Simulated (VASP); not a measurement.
# BP (F-43m) in VASP: further runs, part 2 of 2

VASP 6.6.1.

## Step 3: Single point, HSE06

This run uses another cell than the first one, of 12.00 Å³/atom.

POSCAR

```
BP
1.0
    0.0000000000      2.2897196216      2.2897196216
    2.2897196216      0.0000000000      2.2897196216
    2.2897196216      2.2897196216      0.0000000000
P B
1 1
Direct
    0.7500000000      0.7500000000      0.7500000000
    0.0000000000      0.0000000000      0.0000000000
```

INCAR.step1

```
SYSTEM = BP
PREC     = Accurate       ! precision mode
ENCUT    = 520            ! plane-wave cutoff, eV
EDIFF    = 1E-5           ! SCF threshold, eV
ISMEAR   = -1             ! smearing method
SIGMA    = 0.02           ! smearing width, eV
LREAL    = .FALSE.        ! projectors in reciprocal space
LASPH    = .TRUE.         ! aspherical terms in the spheres
NELM     = 80             ! most SCF steps
ALGO     = Normal         ! electronic algorithm
ISIF     = 2              ! what is computed and relaxed
LWAVE    = .TRUE.         ! write WAVECAR
NBANDS   = 11             ! bands
GGA      = PE             ! functional
LUSENCCL = .FALSE.
```

INCAR.step2

```
SYSTEM = BP
PREC     = Accurate       ! precision mode
ENCUT    = 520            ! plane-wave cutoff, eV
EDIFF    = 1E-7           ! SCF threshold, eV
ISMEAR   = -1             ! smearing method
SIGMA    = 0.02           ! smearing width, eV
LREAL    = .FALSE.        ! projectors in reciprocal space
LASPH    = .TRUE.         ! aspherical terms in the spheres
NELM     = 80             ! most SCF steps
ALGO     = Normal         ! electronic algorithm
ISIF     = 2              ! what is computed and relaxed
LWAVE    = .FALSE.        ! write WAVECAR
LCHARG   = .TRUE.         ! write CHGCAR
GGA      = PE             ! functional
LHFCALC  = .TRUE.         ! exact exchange
HFSCREEN = 0.2079         ! screening, 1/A
PRECFOCK = Normal       
LELF     = .TRUE.         ! ELF
LVHAR    = .TRUE.       
NBANDS   = 11             ! bands
ISTART   = 1            
LUSENCCL = .FALSE.
```

KPOINTS

```
Automatic mesh
0
G
  7 7 7
  0 0 0
```

Potentials or basis: VASP PAW PBE potentials, release 64 (P, B).

Run with:

```sh
$ cat potpaw_PBE.64/P/POTCAR potpaw_PBE.64/B/POTCAR > POTCAR
$ cp INCAR.step1 INCAR
$ mpirun -np 1 vasp_std > vasp.out
$ cp INCAR.step2 INCAR
$ mpirun -np 1 vasp_std > vasp.out
```

OUTCAR:

```text
SYSTEM = BP
   PREC = Accurate
   ENCUT = 520
   EDIFF = 1E-7
   ISMEAR = -1
   LREAL = .FALSE.
   LASPH = .TRUE.
   NELM = 80
   ISIF = 2
   GGA = PE
   LHFCALC = .TRUE.
   HFSCREEN = 0.2079
   PRECFOCK = Normal
   ISTART = 1

 ion  position               nearest neighbor table
   1  0.750  0.750  0.750-   2 1.98   2 1.98   2 1.98   2 1.98
   2  0.000  0.000  0.000-   1 1.98   1 1.98   1 1.98   1 1.98

  LATTYP: Found a face centered cubic cell.
 ALAT       =     4.5794392432

  Lattice vectors:
[... 467 lines left out ...]

------------------------ aborting loop because EDIFF is reached ----------------------------------------

  FORCE on cell =-STRESS in cart. coord.  units (eV):
  Direction    XX          YY          ZZ          XY          YZ          ZX
  --------------------------------------------------------------------------------------
  -------------------------------------------------------------------------------------
  Total       -0.9657182     -0.9657182     -0.9657182      0.0000000      0.0000000      0.0000000
  in kB      -64.4442398    -64.4442398    -64.4442398      0.0000000      0.0000000      0.0000000
  external PRESSURE =     -64.4442398 kB  Pullay stress =       0.0000000 kB

 VOLUME and BASIS-vectors are now :
 -----------------------------------------------------------------------------
  energy-cutoff  :      520.00
  volume of cell :       24.01
      direct lattice vectors                 reciprocal lattice vectors
     0.000000000  2.289719622  2.289719622    -0.218367347  0.218367347  0.218367347
     2.289719622  0.000000000  2.289719622     0.218367347 -0.218367347  0.218367347
     2.289719622  2.289719622  0.000000000     0.218367347  0.218367347 -0.218367347

 POSITION                                       TOTAL-FORCE (eV/Angst)
 -----------------------------------------------------------------------------------
      3.43458      3.43458      3.43458         0.000000      0.000000      0.000000
      0.00000      0.00000      0.00000        -0.000000     -0.000000     -0.000000
 -----------------------------------------------------------------------------------
    total drift:                               -0.000000     -0.000000     -0.000000

  FREE ENERGIE OF THE ION-ELECTRON SYSTEM (eV)
  ---------------------------------------------------
  free  energy   TOTEN  =       -14.8170825042 eV

  energy  without entropy=      -14.8170825042  energy(sigma->0) =      -14.81708250
```

OUTCAR.step1:

```text
SYSTEM = BP
   PREC = Accurate
   ENCUT = 520
   EDIFF = 1E-5
   ISMEAR = -1
   LREAL = .FALSE.
[... 494 lines left out ...]
      3.43458      3.43458      3.43458         0.000000      0.000000      0.000000
      0.00000      0.00000      0.00000        -0.000000     -0.000000     -0.000000
 -----------------------------------------------------------------------------------
    total drift:                               -0.000000     -0.000000     -0.000000

  FREE ENERGIE OF THE ION-ELECTRON SYSTEM (eV)
  ---------------------------------------------------
  free  energy   TOTEN  =       -12.9199942480 eV

  energy  without entropy=      -12.9199942480  energy(sigma->0) =      -12.91999425
```

Wall time 49 min (1 × NVIDIA H100 80GB with 1 thread of AMD EPYC 7R13 (Zen 3), shared host); peak memory 1.2 GiB.

What came out:

| Property | Result |
| --- | --- |
| Free energy | -14.8171 eV |
| Pressure | -6.4 GPa |
| Band gap on the k mesh | 2.00 eV (least direct gap 4.29 eV) |

Caveat: the cell stands under tension; the PAW data sets were made with another functional, which shifts forces and pressure a little; an odd mesh through Γ misses points on the zone boundary, where band edges can lie.
